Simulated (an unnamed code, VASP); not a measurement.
CsBe3Ge3 in VASP and in the unnamed code

```
Cs Be Ge
1.0
     5.38798    0.00000    0.00000
     0.00000    5.38798    0.00000
     0.00000    0.00000    5.38798
Cs Be Ge
1 3 3
Direct
  0.00000 0.00000 0.00000
  0.00000 0.50000 0.50000
  0.50000 0.00000 0.50000
  0.50000 0.50000 0.00000
  0.50000 0.00000 0.00000
  0.00000 0.50000 0.00000
  0.00000 0.00000 0.50000
```

Change from the starting cell: species swapped into the Ca3PCl3 type (Pm-3m, No. 221).

Alike in both runs: task relaxation of cell and atoms; functional PBE; k mesh 8 × 8 × 8; occupations gaussian, width 0.1 eV; no spin polarisation.

```csv
,VASP,unnamed code
version,VASP 6.6.1,unnamed code
potentials or method,"VASP PAW PBE potentials, release 64 (Cs_sv, Be, Ge_d)","scalar-relativistic, plane waves, PAW"
plane-wave cutoff (eV),600,420
valence electrons in the cell,57,57
```

```tsv
	VASP	unnamed code	unnamed code less VASP
gap on the k mesh at the Fermi level, each at its own relaxed structure (eV)	none	none	-
relaxed volume (Å³/atom)	23.02	22.76	-0.257
relaxed cell length with the largest relative difference (Å)	5.442	5.421	-0.0203
energy change over the relaxation (meV/atom)	-2	-1	+1.5
```

A gap of «none» marks a metal or a gap that the smearing closes.

The runs have no spin-orbit coupling, so splittings on Cs are missing.

How long it took:

- unnamed code: 70 s of wall time on 1 thread of an Intel Xeon Platinum 8488C (Sapphire Rapids), started by `dft run input.yaml --threads 1 --pin off --max-ram 2048MiB --backend cpu --events-out ev --progress --plain --runs-dir out`.

Each run was timed once on a host shared with other jobs, which can slow it. The unnamed code's time covers its whole relaxation, of 4 steps. The unnamed code was a development build. These times show the scale of the cost.
